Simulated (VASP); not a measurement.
These are optB88-vdW, VASP's PBE PAW potentials (set 64) (plane waves; VASP) values and carry that method's errors.

VASP ran on this input.

### INCAR
```
LREAL  =  .False.   ! projection in real space or not
SYSTEM  =  SnS2
EDIFFG  =  -0.02   ! ionic stop
SIGMA  =  0.05
ENCUT  =  480
IBRION  =  2   ! conjugate gradients
NSW  =  60   ! most ionic steps
PREC  =  Accurate
PARAM1  =  0.1833333333
LUSE_VDW  =  .True.
LMAXMIX  =  4   ! l cut-off of mixed one-centre charges
LWAVE  =  .False.
ALGO  =  Normal   ! blocked Davidson
LASPH  =  .True.   ! aspherical one-centre terms
GGA  =  BO
AGGAC  =  0.0
NELM  =  100   ! most electronic steps
ISIF  =  3
PARAM2  =  0.22
ISMEAR  =  0   ! Gaussian
EDIFF  =  1E-6   ! SCF stop (eV)
LCHARG  =  .False.
```

KPOINTS:
```
Regular mesh
0
G
 6 6 4
0 0 0
```

**POSCAR**
```
SnS2
1.0
  3.7112698906   0.0000000000   0.0000000000
 -1.8556349453   3.2140542958   0.0000000000
  0.0000000000   0.0000000000   5.9302343647
Sn S
1 2
Cart
  3.7112698906   0.0000000000   5.9302343647
 -0.0000018556   2.1427039352   1.4833286624
  1.8556368009   1.0713503606   4.4469057023
```

POTCAR, in this order: Sn_d S (PBE.64 set). Program: vasp_std.

Q: Estimate the energy per atom (σ→0).

A: 
```json
{
  "energy per atom (σ→0)": "-2.300 eV/atom"
}
```

File OSZICAR:
```
...
DAV:   7    -0.689684040585E+01    0.14148E-01   -0.26985E-01  1038   0.319E+00    0.234E+00
DAV:   8    -0.689815063799E+01   -0.13102E-02   -0.21429E-02  1062   0.154E+00    0.670E-01
DAV:   9    -0.689853114171E+01   -0.38050E-03   -0.26477E-03  1038   0.455E-01    0.138E-01
DAV:  10    -0.689849004450E+01    0.41097E-04   -0.37420E-04  1128   0.164E-01    0.767E-02
DAV:  11    -0.689852383710E+01   -0.33793E-04   -0.64684E-05   962   0.609E-02    0.276E-02
DAV:  12    -0.689852205610E+01    0.17810E-05   -0.47528E-06  1081   0.178E-02    0.100E-02
DAV:  13    -0.689852285698E+01   -0.80088E-06   -0.17194E-06   718   0.136E-02
   1 F= -.68985229E+01 E0= -.68985229E+01  d E =-.689852E+01
```

The compound is SnS2 in the 1T layered structure. It was relaxed first. The start is the result of an earlier pass.
